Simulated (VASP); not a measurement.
Computed with PBEsol GGA, VASP's PBE PAW potentials (set 64) (plane waves; VASP).

Input for VASP

POSCAR:
```
PbS
1
    0.0000000000     2.6883187222     2.6883187222
    2.6883187222    -0.0000000000     2.6883187222
    2.6883187222     2.6883187222     0.0000000000
Pb S
1 1
Direct
  0.0000000000   1.0000000000   0.0000000000
  0.5000000000   0.5000000000   0.5000000000
```

**INCAR**
```
ALGO=Normal
EDIFF=1E-6
EDIFFG=-0.02
ENCUT=500
GGA=PS
IBRION=2
ISIF=3
ISMEAR=0
LASPH=.TRUE.
LCHARG=.FALSE.
LMAXMIX=4
LREAL=.FALSE.
LWAVE=.FALSE.
NELM=100
NSW=40
PREC=Accurate
PSTRESS=300
SIGMA=0.05
SYSTEM=PbS
```

KPOINTS:
```
Automatic mesh
0
Gamma
9 9 9
```

POTCAR, in this order: Pb_d S (PBE.64 set). Program: vasp_std.

The resulting files:

File OUTCAR:
```
 ion  position               nearest neighbor table
   1  0.000  0.000  0.000-   2 2.69   2 2.69   2 2.69   2 2.69   2 2.69   2 2.69
   2  0.500  0.500  0.500-   1 2.69   1 2.69   1 2.69   1 2.69   1 2.69   1 2.69
  LATTYP: Found a face centered cubic cell.
 ALAT       =     5.3766374444
 Subroutine PRICEL returns:
 Original cell was already a primitive cell.
 Subroutine GETGRP returns: Found 48 space group operations
The static configuration has the point symmetry O_h .
The dynamic configuration has the point symmetry O_h .
 Subroutine INISYM returns: Found 48 space group operations
 Subroutine IBZKPT returns following result:
 Found     35 irreducible k-points:

 Following reciprocal coordinates:
            Coordinates               Weight
  0.000000  0.000000  0.000000      1.000000
  0.111111  0.000000  0.000000      8.000000
  0.222222  0.000000  0.000000      8.000000
  0.333333  0.000000  0.000000      8.000000
  0.444444  0.000000  0.000000      8.000000
  0.111111  0.111111  0.000000      6.000000
  0.222222  0.111111  0.000000     24.000000
  0.333333  0.111111  0.000000     24.000000
  0.444444  0.111111  0.000000     24.000000
...
```

File OSZICAR:
```
       N       E                     dE             d eps       ncg     rms          rms(c)
DAV:   1     0.159598582575E+03    0.15960E+03   -0.10036E+04   988   0.160E+03
DAV:   2     0.279573583363E+01   -0.15680E+03   -0.15295E+03  1046   0.375E+02
DAV:   3    -0.851450075475E+01   -0.11310E+02   -0.11107E+02  1298   0.103E+02
DAV:   4    -0.879666529218E+01   -0.28216E+00   -0.28202E+00  1086   0.170E+01
DAV:   5    -0.880991023995E+01   -0.13245E-01   -0.13244E-01  1474   0.345E+00    0.923E+00
DAV:   6    -0.854166685000E+01    0.26824E+00   -0.62712E-01  1456   0.968E+00    0.584E+00
DAV:   7    -0.853008476101E+01    0.11582E-01   -0.15526E-01  1266   0.290E+00    0.193E+00
DAV:   8    -0.852821066910E+01    0.18741E-02   -0.18975E-02  1364   0.190E+00    0.392E-01
DAV:   9    -0.852810921448E+01    0.10145E-03   -0.13497E-03  1278   0.475E-01    0.151E-01
DAV:  10    -0.852812121914E+01   -0.12005E-04   -0.19307E-04  1232   0.165E-01    0.217E-02
DAV:  11    -0.852812104184E+01    0.17731E-06   -0.34646E-05  1494   0.769E-02    0.232E-02
DAV:  12    -0.852812108163E+01   -0.39797E-07   -0.26644E-06  1124   0.160E-02
   1 F= -.12522845E+01 E0= -.12522845E+01  d E =-.125228E+01
```

**OUTCAR**
```
------------------------ aborting loop because EDIFF is reached ----------------------------------------
  FORCE on cell =-STRESS in cart. coord.  units (eV):
  Direction    XX          YY          ZZ          XY          YZ          ZX
  --------------------------------------------------------------------------------------
  Total        7.3142842      7.3142842      7.3142842     -0.0000000     -0.0000000      0.0000000
  in kB      301.5852838    301.5852838    301.5852838     -0.0000000     -0.0000000      0.0000000
  external PRESSURE =       1.5852838 kB  Pullay stress =     300.0000000 kB
  volume of cell :       38.86
      direct lattice vectors                 reciprocal lattice vectors
     0.000000000  2.688318722  2.688318722    -0.185989852  0.185989852  0.185989852
     2.688318722  0.000000000  2.688318722     0.185989852 -0.185989852  0.185989852
     2.688318722  2.688318722  0.000000000     0.185989852  0.185989852 -0.185989852
  FREE ENERGIE OF THE ION-ELECTRON SYSTEM (eV)
  ---------------------------------------------------
  free  energy   TOTEN  =        -8.5281210816 eV

  energy  without entropy=       -8.5281210816  energy(sigma->0) =       -8.52812108
  enthalpy is  TOTEN    =        -1.2522844710 eV   P V=        7.2758366106

 reached required accuracy - stopping structural energy minimisation
```
(Selected blocks of OUTCAR.)

The compound is PbS in the rock salt structure, which symmetry holds here; real PbS leaves this structure at a much lower pressure, so the compressed cell is hypothetical. It was relaxed first under an external pressure of 30 GPa.
